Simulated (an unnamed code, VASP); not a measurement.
# WSe2: VASP beside the unnamed code, part 2 of 2

Aim: how closely do two programs agree when they are given the same cell, functional and k mesh? The cell is generated by rule, not measured, and may not be a known phase. Of the first pair: The structure shown is the start of the unnamed-code relaxation below; VASP solves that cell, so the two are compared at the walk's first step.

VASP 6.6.1 and the unnamed code.

So far: Starting point; the unnamed code: relaxation, r2SCAN with D3(BJ); VASP: single point, r2SCAN with D3(BJ), start cell, pair 1.

## Step 4: Side by side

Known differences besides the potentials themselves: VASP keeps PBE cores, the unnamed code makes them for the functional; fixed occupations in the unnamed code, narrow Gaussian smearing in VASP; the data sets hold 138 valence electrons in the unnamed code (on its default PAW (the set named soft_2) files) and 54 in VASP; the cutoff is 500 eV in the unnamed code and 580 eV in VASP. Total energies have different zeros and are not compared.

Forces (eV/Å; atoms numbered as in POSCAR):

```
atom       unnamed x, y, z          VASP x, y, z
 Se1   0.000, 0.000, 0.358   0.000, 0.000, 0.423
 Se2  0.000, 0.000, -0.337  0.000, 0.000, -0.401
 Se3   0.000, 0.000, 0.358   0.000, 0.000, 0.423
 Se4  0.000, 0.000, -0.337  0.000, 0.000, -0.401
 Se5   0.000, 0.000, 0.358   0.000, 0.000, 0.423
 Se6  0.000, 0.000, -0.337  0.000, 0.000, -0.401
  W7  0.000, 0.000, -0.021  0.000, 0.000, -0.022
  W8  0.000, 0.000, -0.021  0.000, 0.000, -0.022
  W9  0.000, 0.000, -0.021  0.000, 0.000, -0.022
```

The forces differ by 30 meV/Å r.m.s., which is 15.7 % of the r.m.s. force of 0.195 eV/Å (both taken over all components).

## Step 5: unnamed code: relaxation, r2SCAN with D3(BJ)

This run makes the geometry at which the two programs are then compared. The cell compared in this pair holds 185.03 Å³, against 183.90 Å³ for the pair before.

The structure compared here is the end of the unnamed-code relaxation.

This is the run of step 2 again, met here at its other cell.

## Step 6: VASP: single point, r2SCAN with D3(BJ), cell relaxed in part, pair 2

The same cell, functional and mesh now go to VASP, with its own data sets.

File INCAR:

```
SYSTEM = WSe2
PREC = Accurate
ENCUT = 660
EDIFF = 1E-06
NELM = 120
ISMEAR = 0
SIGMA = 0.01
LREAL = .FALSE.
ALGO = Normal
METAGGA = R2SCAN
IVDW = 12
VDW_S6 = 1
VDW_S8 = 0.78981345
VDW_A1 = 0.49484001
VDW_A2 = 5.73083694
LASPH = .TRUE.
NBANDS = 36
LORBIT = 11
LWAVE = .FALSE.
LCHARG = .FALSE.
ISIF = 2
GGA_COMPAT = .FALSE.
EFERMI = MIDGAP
LMIXTAU = .TRUE.
KPAR = 2
```

File POSCAR:

```
WSe2
1.0
    3.3000000000      0.0000000000      0.0000000000
   -1.6500000000      2.8578838325      0.0000000000
    0.0000000000      0.0000000000     19.6198079273
Se W
6 3
Direct
    0.3333333333      0.6666666667      0.0014319530
    0.3333333333      0.6666666667      0.1708947943
    0.0000000000      0.0000000000      0.3347652863
    0.0000000000      0.0000000000      0.5042281276
    0.6666666667      0.3333333333      0.6680986197
    0.6666666667      0.3333333333      0.8375614609
    0.0000000000      0.0000000000      0.0861347912
    0.6666666667      0.3333333333      0.4194681245
    0.3333333333      0.6666666667      0.7528014579
```

File KPOINTS:

```
Automatic mesh
0
Gamma
8 8 2
0 0 0
```

Potentials, in the order of the species: Se and W (PBE family, release 64).

The run is started by

```sh
mpirun -np 2 vasp_std
```

Numbers of over 12 decimals in the logs are rounded to 6 here.

Output:

```text
[banner, memory and clock lines left out]
running    2 mpi-ranks, on    1 nodes
[...]
[... a notice as in an earlier step ...]

 LDA part: xc-table for (None), standard interpolation
 POSCAR, INCAR and KPOINTS ok, starting setup
[...]
entering main loop
       N       E                     dE             d eps       ncg     rms          rms(c)
DAV:   1     0.155880018661E+03    0.15588E+03   -0.27574E+04  1440   0.164E+03
DAV:   2    -0.220516886596E+03   -0.37640E+03   -0.36140E+03  1912   0.308E+02
DAV:   3    -0.252559945703E+03   -0.32043E+02   -0.31649E+02  1788   0.848E+01
DAV:   4    -0.253461399303E+03   -0.90145E+00   -0.89515E+00  2024   0.145E+01
[...]
DAV:  38    -0.245639234415E+03   -0.68493E-04   -0.38143E-05  1456   0.551E-02    0.114E-02
DAV:  39    -0.245639237087E+03   -0.26723E-05   -0.26109E-06  1228   0.105E-02    0.703E-03
DAV:  40    -0.245639237468E+03   -0.38141E-06   -0.11044E-06   776   0.605E-03
   1 F= -.24759008E+03 E0= -.24759008E+03  d E =0.000000E+00
```

From OUTCAR (step 6):

```text
 Edisp (eV)   -1.95084

  Total      -0.70273    -0.70273    -0.64984     0.00000     0.00000     0.00000
  in kB      -6.08481    -6.08481    -5.62684     0.00000     0.00000     0.00000
  external pressure =       -5.93 kB  Pullay stress =        0.00 kB

 POSITION                                       TOTAL-FORCE (eV/Angst)
 -----------------------------------------------------------------------------------
     -0.00000      1.90526      0.02809         0.000000     -0.000000      0.061205
     -0.00000      1.90526      3.35292        -0.000000     -0.000000     -0.061109
      0.00000      0.00000      6.56803         0.000000     -0.000000      0.061205
      0.00000      0.00000      9.89286        -0.000000      0.000000     -0.061109
      1.65000      0.95263     13.10797         0.000000     -0.000000      0.061205
      1.65000      0.95263     16.43279        -0.000000      0.000000     -0.061109
      0.00000      0.00000      1.68995        -0.000000     -0.000000     -0.000096
      1.65000      0.95263      8.22988         0.000000     -0.000000     -0.000096
     -0.00000      1.90526     14.76982         0.000000      0.000000     -0.000096
 -----------------------------------------------------------------------------------
    total drift:                                0.000000     -0.000000      0.002228

  FREE ENERGIE OF THE ION-ELECTRON SYSTEM (eV)
  ---------------------------------------------------
  free  energy   TOTEN  =      -247.5900807594 eV

  energy  without entropy=     -247.5900807594  energy(sigma->0) =     -247.59008076

[... 1 part as in an earlier step ...]

[... 2 further parts left out ...]
[key lines of the parts left out:]
E-fermi :   5.6306
```

The run ends at a pressure of -0.59 GPa, with forces up to 0.061 eV/Å.

## Step 7: Comparison

What differs besides the data sets and the points named for the pairs above, as far as they apply: the data sets hold 138 valence electrons in the unnamed code (on its default PAW (the set named soft_2) files) and 54 in VASP; the cutoff is 500 eV in the unnamed code and 660 eV in VASP; the unnamed code's pressure holds a Pulay correction, VASP's none. Total energies have different zeros and are not compared.

Both answers:

```
              quantity  unnamed  VASP  difference
        pressure (GPa)   -0.01  -0.59       +0.58
gap on the k mesh (eV)   1.271  1.269      +0.003
```

Forces (eV/Å; atoms numbered as in POSCAR):

```
atom      unnamed x, y, z          VASP x, y, z
 Se1  0.000, 0.000, 0.000   0.000, 0.000, 0.061
 Se2  0.000, 0.000, 0.000  0.000, 0.000, -0.061
 Se3  0.000, 0.000, 0.000   0.000, 0.000, 0.061
 Se4  0.000, 0.000, 0.000  0.000, 0.000, -0.061
 Se5  0.000, 0.000, 0.000   0.000, 0.000, 0.061
 Se6  0.000, 0.000, 0.000  0.000, 0.000, -0.061
  W7  0.000, 0.000, 0.000   0.000, 0.000, 0.000
  W8  0.000, 0.000, 0.000   0.000, 0.000, 0.000
  W9  0.000, 0.000, 0.000   0.000, 0.000, 0.000
```

The forces differ by 29 meV/Å r.m.s., where the r.m.s. force is 0.000 eV/Å in the unnamed code and 0.029 eV/Å in VASP: the atoms lie near their places of rest in the unnamed code, so a percentage would say little (all taken over all components). A gap on the mesh is an upper bound, since the band edges may lie between its points; neither run holds spin-orbit coupling, which can move the band edges of a compound of W.

## Step 8: Results

| Property | Result |
| --- | --- |
| r.m.s. force difference (single point, r2SCAN with D3(BJ), start cell, pair 1) | 30 meV/Å |
| r.m.s. force difference (single point, r2SCAN with D3(BJ), cell relaxed in part, pair 2) | 29 meV/Å |
| difference in pressure (single point, r2SCAN with D3(BJ), cell relaxed in part, pair 2) | 0.58 GPa |

**Reading.** The r.m.s. force difference is 30 meV/Å (single point, r2SCAN with D3(BJ), start cell, pair 1), beyond the 12 meV/Å picked in this series as the mark of a large difference. The data sets hold unlike numbers of valence electrons (138 in the unnamed code and 54 in VASP), so part of the differences may come from the potentials. What causes the difference of the single point, r2SCAN with D3(BJ), start cell, pair 1 pair stays open here. What causes the difference of the single point, r2SCAN with D3(BJ), cell relaxed in part, pair 2 pair stays open here. Such differences can come from data sets, numerical settings and the points named under the comparisons, not from the functional's error against experiment.

[Lines on the potential files, build, host, timing and source positions are cut from VASP's logs without a mark.]

[Logs are printed without paths, hosts, clocks, repeated set-up lines and the standing remarks that a program may print on its own settings, such as how far it seeks lower states.]

[Hosts, paths, dates, database ids (printed as entryN), source tags and the programs' standing remarks are cut or masked in the printed files.]

[VASP runs that did not converge can be left out without a line of their own.]
